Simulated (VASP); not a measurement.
Consider the following.

```xyz
2
Lattice="0.0000 2.1897 2.1897 2.1897 0.0000 2.1897 2.1897 2.1897 0.0000" Properties=species:S:1:pos:R:3 pbc="T T T"
Si     0.0000     0.0000     0.0000
C      1.0948     1.0948     1.0948
```

These are PBE GGA, VASP's PBE PAW potentials (set 64) (plane waves; VASP) values and carry that method's errors. Run with 600 eV cut-off, 10×10×10 Γ-centred mesh, Gaussian smearing of 0.050 eV, potentials Si C.

Each row applies one change to this cell, which was relaxed at other settings and keeps the small stress of the first row; at a fixed cut-off the stress holds a Pulay part, so it need not integrate to ΔE exactly. Stress is in GPa, positive when the cell is compressed; gaps are those on the k-mesh, and 0.00 means metallic.

| change | ΔE (meV/atom) | σxx | σyy | σzz | largest shear component, with its sign (GPa) | gap (eV) |
|---|---|---|---|---|---|---|
| none | 0.0 | -0.14 | -0.14 | -0.14 | 0.00 | 1.37 |
| isotropic strain of -1.0 % | 6.5 | 6.65 | 6.65 | 6.65 | 0.00 | 1.34 |
| uniaxial strain of +0.5 % along y | 0.3 | -0.76 | -2.05 | -0.76 | 0.00 | 1.35 |
| uniaxial strain of +2.0 % along z | 5.0 | -2.45 | -2.45 | -7.71 | 0.00 | 1.29 |
| isotropic strain of +4.0 % | 89.1 | -19.87 | -19.87 | -19.87 | 0.00 | 1.47 |
| biaxial strain of +1.5 % in the xy plane | 7.3 | -7.34 | -7.34 | -3.65 | 0.00 | 1.25 |

Failed runs are left out, and for metals the shear rows, which the mesh's noise covers.

The compound is SiC in the zinc blende structure.
